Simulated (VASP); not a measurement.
## VASP 6.6.1 run: PbSe

INCAR

```
NBANDS = 17
ISIF = 2
LREAL = .FALSE.
NELM = 61
IBRION = -1
EDIFF = 1E-7
ISMEAR = -5
GGA = PE
LCHARG = .FALSE.
ENCUT = 520
PREC = Accurate
NSW = 0
SIGMA = 0.02
LWAVE = .FALSE.
LASPH = .TRUE.
```

KPOINTS

```
KPOINTS created by Atomic Simulation Environment
0
Gamma
1 1 2
0 0 0
```

POSCAR

```
Pb Se
 1.0000000000000000
     0.0000000000000000    3.0269281761000002    3.1005512111000000
     3.0269281761000002    0.0000000000000000    3.1005512111000000
     3.0269281761000002    3.0269281761000002    0.0000000000000000
 Pb  Se
   1   1
Cartesian
  0.0000000000000000  0.0000000000000000  0.0000000000000000
  3.0269281760999998  3.0269281760999998  3.1005512110999995
```

The recommended PBE PAW datasets give the neutral cell 20 valence electrons.

Command

```
mpirun -np 1 vasp_std
```

Standard output (part)

```
POSCAR found type information on POSCAR PbSe
 POSCAR found :  2 types and       2 ions
 LDA part: xc-table for (Slater+PW92), standard interpolation
|     Your reciprocal lattice and k-lattice belong to different lattice       |
|     classes:                                                                |
|        The reciprocal lattice is body-centered tetragonal,                  |
|        whereas your k-lattice is base-centered monoclinic.                  |
|     Results are often still useful ...                                      |
|     EEEEEEE  RRRRRR   RRRRRR   OOOOOOO  RRRRRR      ###     ###     ###     |
|     E        R     R  R     R  O     O  R     R     ###     ###     ###     |
|     E        R     R  R     R  O     O  R     R     ###     ###     ###     |
|     EEEEE    RRRRRR   RRRRRR   O     O  RRRRRR       #       #       #      |
|     E        R    R   R    R   O     O  R    R      ###     ###     ###     |
|     EEEEEEE  R     R  R     R  OOOOOOO  R     R     ###     ###     ###     |
|     IBZKPT: tetrahedron method fails for NKPT<4. NKPT = 2                   |
|       ---->  I REFUSE TO CONTINUE WITH THIS SICK JOB ... BYE!!! <----       |
```

VASP stopped before the first electronic step.

The fault: tetrahedra on too few k points.

The run took about 0.8 s on one core of a shared host (Intel Xeon Platinum 8488C).
